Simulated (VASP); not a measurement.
Data:

```
MnSb
1.0
    2.01317    -3.48691     0.00000
    2.01317     3.48691     0.00000
    0.00000     0.00000     5.50094
Mn Sb
2 2
Direct
  0.00000   0.00000   0.50000
  0.00000   0.00000   0.00000
  0.33333   0.66667   0.25000
  0.66667   0.33333   0.75000
```
Starting moments (μB, in the order of the record's atoms Mn Mn Sb Sb): 2.9 2.9 -0.1 -0.1.

Level of theory: rev-vdW-DF2, VASP's PBE PAW potentials (set 64) (plane waves; VASP 6.6.1). Settings: 520 eV cut-off, 10×10×6 Γ-centred mesh, tetrahedra with Blöchl corrections, potentials Mn_pv Sb.

Unless said otherwise, spin-orbit coupling is left out, though it shifts the bands of the heavy elements here.

### Question
Estimate the cell moment, energy per atom (σ→0), band gap (on the k-mesh) with the smallest direct gap where there is one.

### Answer

| Quantity | Value |
|---|---|
| band gap (on the k-mesh) | none (metal, semimetal or under 0.01 eV) |
| cell moment | 5.81 μB |
| energy per atom (σ→0) | -4.298 eV/atom |

### Question
Give the moment on each site (PAW-sphere projection).

### Answer

| site | moment (μB) |
|---|---|
| Mn1 | 2.93 |
| Mn2 | 2.93 |
| Sb3 | -0.11 |
| Sb4 | -0.11 |

The absolute energy has meaning only against runs of the same code, potentials and settings.

The compound is MnSb in the NiAs type structure. It was relaxed first, which changed the volume by -10 %.
